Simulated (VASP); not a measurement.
# Li (Fm-3m) in VASP: notebook, part 2 of 2

VASP 6.6.1. Earlier steps stand in the parts before.

## 4. Single point, PBE

This run uses another cell than the first one, of 21.43 Å³/atom, 1.039 times its volume.

Contents of INCAR:

```
SYSTEM = Li
PREC     = Accurate       ! precision mode
ENCUT    = 520            ! plane-wave cutoff, eV
EDIFF    = 1E-7           ! SCF threshold, eV
ISMEAR   = -1             ! smearing method
SIGMA    = 0.06122561905347299 ! smearing width, eV
LREAL    = .FALSE.        ! projectors in reciprocal space
LASPH    = .TRUE.         ! aspherical terms in the spheres
NELM     = 60             ! most SCF steps
ALGO     = Normal         ! electronic algorithm
ISIF     = 2              ! what is computed and relaxed
LWAVE    = .FALSE.        ! write WAVECAR
LCHARG   = .FALSE.        ! write CHGCAR
GGA      = PE             ! functional
NBANDS   = 8              ! bands
```

Contents of KPOINTS:

```
Automatic mesh
0
G
  15 15 15
  0 0 0
```

Contents of POSCAR:

```
Li
1.0
    0.0000000000      2.2044552347      2.2044552347
    2.2044552347      0.0000000000      2.2044552347
    2.2044552347      2.2044552347      0.0000000000
Li
1
Direct
    0.0000000000      0.0000000000      0.0000000000
```

Potentials or basis: VASP PAW PBE potentials, release 64 (Li_sv).

On the command line:

```console
$ cat potpaw_PBE.64/Li_sv/POTCAR > POTCAR
$ mpirun -np 1 vasp_std > vasp.out
```

OUTCAR:

```text
SYSTEM = Li
   PREC = Accurate
   ENCUT = 520
   EDIFF = 1E-7
   ISMEAR = -1
   LREAL = .FALSE.
   LASPH = .TRUE.
   NELM = 60
   ISIF = 2
   GGA = PE

 ion  position               nearest neighbor table
   1  0.000  0.000  0.000-

  LATTYP: Found a face centered cubic cell.
 ALAT       =     4.4089104694

  Lattice vectors:

 A1 = (   0.0000000000,   2.2044552347,   2.2044552347)
 A2 = (   2.2044552347,   0.0000000000,   2.2044552347)
 A3 = (   2.2044552347,   2.2044552347,   0.0000000000)

Analysis of symmetry for initial positions (statically):
=====================================================================
 Subroutine PRICEL returns:
 Original cell was already a primitive cell.

 Routine SETGRP: Setting up the symmetry group for a
 face centered cubic supercell.

 Subroutine GETGRP returns: Found 48 space group operations
 (whereof 48 operations were pure point group operations)
 out of a pool of 48 trial point group operations.

The static configuration has the point symmetry O_h .

Analysis of symmetry for dynamics (positions and initial velocities):
[... 161 lines left out ...]
 fundamental gap:      0.0930071220
 Fermi energy:         0.4726936013

 k-point     1 :       0.0000    0.0000    0.0000
  band No.  band energies     occupation
      1     -46.1496      2.00000
      2      -3.0134      2.00000
      3      14.2705      0.00000
      4      14.2706      0.00000
      5      14.2706      0.00000
      6      18.0724      0.00000
      7      18.0724      0.00000
      8      18.0724      0.00000
[... 243 lines left out ...]
 k-point    24 :       0.2000    0.1333    0.0000
  band No.  band energies     occupation
      1     -46.1445      2.00000
      2      -2.3099      2.00000
      3      10.9815      0.00000
      4      11.7903      0.00000
      5      14.0224      0.00000
      6      14.8569      0.00000
      7      16.5468      0.00000
      8      21.4443      0.00000

 [... further k-points ...]

------------------------ aborting loop because EDIFF is reached ----------------------------------------

  FORCE on cell =-STRESS in cart. coord.  units (eV):
  Direction    XX          YY          ZZ          XY          YZ          ZX
  --------------------------------------------------------------------------------------
  -------------------------------------------------------------------------------------
  Total       -0.1025895     -0.1025895     -0.1025895     -0.0000000     -0.0000000      0.0000000
  in kB       -7.6714878     -7.6714878     -7.6714878     -0.0000000     -0.0000000      0.0000000
  external PRESSURE =      -7.6714878 kB  Pullay stress =       0.0000000 kB

 VOLUME and BASIS-vectors are now :
 -----------------------------------------------------------------------------
  energy-cutoff  :      520.00
  volume of cell :       21.43
      direct lattice vectors                 reciprocal lattice vectors
     0.000000000  2.204455235  2.204455235    -0.226813406  0.226813406  0.226813406
     2.204455235  0.000000000  2.204455235     0.226813406 -0.226813406  0.226813406
     2.204455235  2.204455235  0.000000000     0.226813406  0.226813406 -0.226813406

 POSITION                                       TOTAL-FORCE (eV/Angst)
 -----------------------------------------------------------------------------------
      0.00000      0.00000      0.00000         0.000000      0.000000      0.000000
 -----------------------------------------------------------------------------------
    total drift:                               -0.000000      0.000000     -0.000000

  FREE ENERGIE OF THE ION-ELECTRON SYSTEM (eV)
  ---------------------------------------------------
  free  energy   TOTEN  =        -1.9050351509 eV

  energy  without entropy=       -1.8974955700  energy(sigma->0) =       -1.90126536
```

OSZICAR:

```text
N       E                     dE             d eps       ncg     rms          rms(c)
DAV:   1    -0.981340843431E-01   -0.98134E-01   -0.71326E+02  1928   0.259E+02
DAV:   2    -0.187848009879E+01   -0.17803E+01   -0.17243E+01  2816   0.345E+01
DAV:   3    -0.190621749935E+01   -0.27737E-01   -0.27685E-01  2168   0.324E+00
DAV:   4    -0.190681883378E+01   -0.60133E-03   -0.60132E-03  3016   0.377E-01
DAV:   5    -0.190681986104E+01   -0.10273E-05   -0.10273E-05  2240   0.130E-02    0.250E-01
DAV:   6    -0.190562400227E+01    0.11959E-02   -0.28036E-04  3176   0.687E-02    0.141E-01
DAV:   7    -0.190503840276E+01    0.58560E-03   -0.65782E-04  3064   0.103E-01    0.275E-02
DAV:   8    -0.190503801230E+01    0.39046E-06   -0.83548E-06  2184   0.189E-02    0.146E-03
DAV:   9    -0.190503610758E+01    0.19047E-05   -0.35573E-07  3048   0.523E-03    0.454E-04
DAV:  10    -0.190503517518E+01    0.93240E-06   -0.31212E-08  1592   0.124E-03    0.170E-04
DAV:  11    -0.190503515088E+01    0.24302E-07   -0.52933E-09  1128   0.564E-04
   1 F= -.19050352E+01 E0= -.19012654E+01  d E =-.753958E-02
```

Run time: 18 s. Hardware: 1 thread of Intel Xeon Platinum 8259CL at 2.50GHz (Skylake/Cascade Lake), shared host; peak memory 0.13 GiB.

Results:

| Item | Value |
| --- | --- |
| Free energy | -1.9050 eV |
| Band gap on the k mesh | none (metal or under the smearing width) |

Caveat: the cutoff is under 1.25 times the usual one of these potentials, so pressure, stress and relaxed cells hold a basis-set (Pulay) error.

## 5. Single point, PBE

This run uses another cell than the first one, of 19.00 Å³/atom, 0.922 times its volume.

Contents of INCAR:

```
SYSTEM = Li
PREC = Accurate ; ENCUT = 520
EDIFF = 1E-6 ; ISMEAR = -1
SIGMA = 0.06122561905347299 ; LREAL = .False.
LASPH = .True. ; NELM = 80
ALGO = Normal ; ISIF = 2
LWAVE = .False. ; LCHARG = .False.
GGA = PE ; NBANDS = 8
```

Contents of KPOINTS:

```
Automatic mesh
0
Gamma
  22 22 22
  0 0 0
```

Contents of POSCAR:

```
Li
1.0
    0.0000000000      2.1179154260      2.1179154260
    2.1179154260      0.0000000000      2.1179154260
    2.1179154260      2.1179154260      0.0000000000
Li
1
Direct
    0.0000000000      0.0000000000      0.0000000000
```

Potentials or basis: VASP PAW PBE potentials, release 64 (Li_sv).

On the command line:

```console
$ cat potpaw_PBE.64/Li_sv/POTCAR > POTCAR
$ mpirun -np 1 vasp_std > vasp.out
```

OUTCAR:

```text
SYSTEM = Li
   PREC = Accurate
   ENCUT = 520
   EDIFF = 1E-6
   ISMEAR = -1
   LREAL = .False.
   LASPH = .True.
   NELM = 80
   ISIF = 2
   GGA = PE

 ion  position               nearest neighbor table
   1  0.000  0.000  0.000-

  LATTYP: Found a face centered cubic cell.
 ALAT       =     4.2358308520

  Lattice vectors:

 A1 = (   0.0000000000,   2.1179154260,   2.1179154260)
 A2 = (   2.1179154260,   0.0000000000,   2.1179154260)
[... 443 lines left out ...]
      8      20.0180      0.00000

 [... further k-points ...]

------------------------ aborting loop because EDIFF is reached ----------------------------------------

  FORCE on cell =-STRESS in cart. coord.  units (eV):
  Direction    XX          YY          ZZ          XY          YZ          ZX
  --------------------------------------------------------------------------------------
  -------------------------------------------------------------------------------------
  Total        0.1032723      0.1032723      0.1032723      0.0000000      0.0000000     -0.0000000
  in kB        8.7084035      8.7084035      8.7084035      0.0000000      0.0000000     -0.0000000
  external PRESSURE =       8.7084035 kB  Pullay stress =       0.0000000 kB

 VOLUME and BASIS-vectors are now :
 -----------------------------------------------------------------------------
  energy-cutoff  :      520.00
  volume of cell :       19.00
      direct lattice vectors                 reciprocal lattice vectors
     0.000000000  2.117915426  2.117915426    -0.236081193  0.236081193  0.236081193
     2.117915426  0.000000000  2.117915426     0.236081193 -0.236081193  0.236081193
     2.117915426  2.117915426  0.000000000     0.236081193  0.236081193 -0.236081193

 POSITION                                       TOTAL-FORCE (eV/Angst)
 -----------------------------------------------------------------------------------
      0.00000      0.00000      0.00000        -0.000000      0.000000     -0.000000
 -----------------------------------------------------------------------------------
    total drift:                               -0.000000      0.000000     -0.000000

  FREE ENERGIE OF THE ION-ELECTRON SYSTEM (eV)
  ---------------------------------------------------
  free  energy   TOTEN  =        -1.9055230103 eV

  energy  without entropy=       -1.8995299834  energy(sigma->0) =       -1.90252650
```

OSZICAR:

```text
N       E                     dE             d eps       ncg     rms          rms(c)
DAV:   1    -0.120654679607E+00   -0.12065E+00   -0.72834E+02  5288   0.262E+02
DAV:   2    -0.188019742275E+01   -0.17595E+01   -0.17143E+01  7488   0.349E+01
DAV:   3    -0.190672200941E+01   -0.26525E-01   -0.26455E-01  6224   0.322E+00
DAV:   4    -0.190699105499E+01   -0.26905E-03   -0.26904E-03  8104   0.290E-01
DAV:   5    -0.190699169058E+01   -0.63559E-06   -0.63560E-06  6376   0.973E-03    0.193E-01
DAV:   6    -0.190595426618E+01    0.10374E-02   -0.34332E-04  8440   0.652E-02    0.113E-01
DAV:   7    -0.190553104432E+01    0.42322E-03   -0.82975E-04  8048   0.109E-01    0.304E-02
DAV:   8    -0.190552681987E+01    0.42245E-05   -0.54193E-06  5904   0.169E-02    0.148E-03
DAV:   9    -0.190552410931E+01    0.27106E-05   -0.42453E-07  5000   0.584E-03    0.451E-04
DAV:  10    -0.190552298739E+01    0.11219E-05   -0.55187E-08  3272   0.199E-03    0.155E-04
DAV:  11    -0.190552301032E+01   -0.22934E-07   -0.76287E-09  3040   0.850E-04
   1 F= -.19055230E+01 E0= -.19025265E+01  d E =-.599303E-02
```

stdout:

```text
POSCAR found type information on POSCAR Li
 POSCAR found :  1 types and       1 ions
 scaLAPACK will be used
 LDA part: xc-table for (Slater+PW92), standard interpolation
 POSCAR, INCAR and KPOINTS ok, starting setup
 FFT: planning ... GRIDC
 FFT: planning ... GRID_SOFT
 FFT: planning ... GRID
 WAVECAR not read
 entering main loop
```

Run time: 36 s. Hardware: 1 thread of Intel Xeon Platinum 8259CL at 2.50GHz (Skylake/Cascade Lake), shared host; peak memory 0.15 GiB.

What came out:

```yaml
Free_energy: -1.9055 eV
Band_gap_on_the_k_mesh: none (metal or under the smearing width)
```

Caveat: the cutoff is under 1.25 times the usual one of these potentials, so pressure, stress and relaxed cells hold a basis-set (Pulay) error.

## 6. The runs side by side

| cell | k mesh | gap on the mesh (eV) |
| --- | --- | --- |
| Fm-3m, 20.62 Å³/atom | 15 × 15 × 15 | none |
| Fm-3m, 21.02 Å³/atom | 15 × 15 × 15 | none |
| Fm-3m, 21.43 Å³/atom | 15 × 15 × 15 | none |
| Fm-3m, 19.0 Å³/atom | 22 × 22 × 22 | none |

Alike in all rows: task single point; level PBE; potentials or basis VASP PAW PBE potentials, release 64 (Li_sv); no spin polarisation; cutoff (eV) 520; smearing fermi-dirac 0.0612256 eV.

Every run on the cell as given and a fine mesh finds a metal.

Caveats: the cutoff is under 1.25 times the usual one of these potentials, so pressure, stress and relaxed cells hold a basis-set (Pulay) error.

Total energies depend on the potentials used, so only differences within one code and one set of settings carry meaning.
